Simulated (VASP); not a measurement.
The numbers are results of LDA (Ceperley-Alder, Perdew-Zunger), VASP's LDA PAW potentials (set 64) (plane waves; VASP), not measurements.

VASP input:

**KPOINTS**
```
Automatic mesh
0
Gamma
10 10 6
0 0 0
```

INCAR:
```
# general
SYSTEM  = SnSe2
PREC    = Accurate
ENCUT   = 500
LREAL   = .FALSE.   # projection in real space or not
LASPH   = .TRUE.   # aspherical one-centre terms

# electronic loop
EDIFF   = 1E-6   # SCF stop (eV)
NELM    = 100   # most electronic steps
ALGO    = Normal   # blocked Davidson
LMAXMIX = 4

# smearing
ISMEAR  = 1   # Methfessel-Paxton
SIGMA   = 0.1   # width (eV)

# ions
IBRION  = 2   # conjugate gradients
NSW     = 40
ISIF    = 3
EDIFFG  = -0.02
PSTRESS = 450   # kbar

# output
LWAVE   = .FALSE.
LCHARG  = .FALSE.
```

### POSCAR
```
SnSe2
5.1053790
  0.3442411210  -0.5962511848   0.0000000000
  0.3442411210   0.5962511848   0.0000000000
  0.0000000000   0.0000000000   0.9999999219
Sn Se
1 2
Direct
  0.0000000000   0.0000000000   0.0000000000
  0.3333330000   0.6666670000   0.3131015964
  0.6666670000   0.3333330000   0.6868984036
```

POTCAR, in this order: Sn_d Se (LDA.64 set). Program: vasp_std.

The run wrote:

**stdout**
```
...
|           W WW W  AAAAAA  RRRRR   N  N N  II  N  N N  G  GGG   !            |
|           WW  WW  A    A  R   R   N   NN  II  N   NN  G    G                |
|           W    W  A    A  R    R  N    N  II  N    N   GGGG   !!!           |
|                                                                             |
|     Inconsistent Bravais lattice types found for crystalline and            |
|     reciprocal lattice:                                                     |
|                                                                             |
|        Crystalline: hexagonal                                               |
|        Reciprocal : base centered orthorhombic                              |
|                    (instead of hexagonal)                                   |
|                                                                             |
|     In most cases this is due to inaccuracies in the specification of       |
|     the crytalline lattice vectors.                                         |
|                                                                             |
|     Suggested SOLUTIONS:                                                    |
|      ) Refine the lattice parameters of your structure,                     |
|      ) and/or try changing SYMPREC.                                         |
|                                                                             |
 -----------------------------------------------------------------------------

 LDA part: xc-table for (Slater(with rela. corr.)+CA(PZ))
 , standard interpolation

 -----------------------------------------------------------------------------
|                                                                             |
|     EEEEEEE  RRRRRR   RRRRRR   OOOOOOO  RRRRRR      ###     ###     ###     |
|     E        R     R  R     R  O     O  R     R     ###     ###     ###     |
|     E        R     R  R     R  O     O  R     R     ###     ###     ###     |
|     EEEEE    RRRRRR   RRRRRR   O     O  RRRRRR       #       #       #      |
|     E        R   R    R   R    O     O  R   R                               |
|     E        R    R   R    R   O     O  R    R      ###     ###     ###     |
|     EEEEEEE  R     R  R     R  OOOOOOO  R     R     ###     ###     ###     |
|                                                                             |
|     IBZKPT: not all point group operations associated with the symmetry     |
|     operators of the crystalline lattice are members of the point group     |
|     of the reciprocal lattice.                                              |
|                                                                             |
|       ---->  I REFUSE TO CONTINUE WITH THIS SICK JOB ... BYE!!! <----       |
|                                                                             |
 -----------------------------------------------------------------------------
```

VASP stops with an error: IBZKPT: not all point group operations associated with the symmetry operators of the crystalline lattice are members of the point group of the reciprocal lattice. ----> I REFUSE TO CONTINUE WITH THIS SICK JOB ... BYE!!! <----

The compound is SnSe2 in the 1T layered structure. It was relaxed first under an external pressure of 45 GPa.
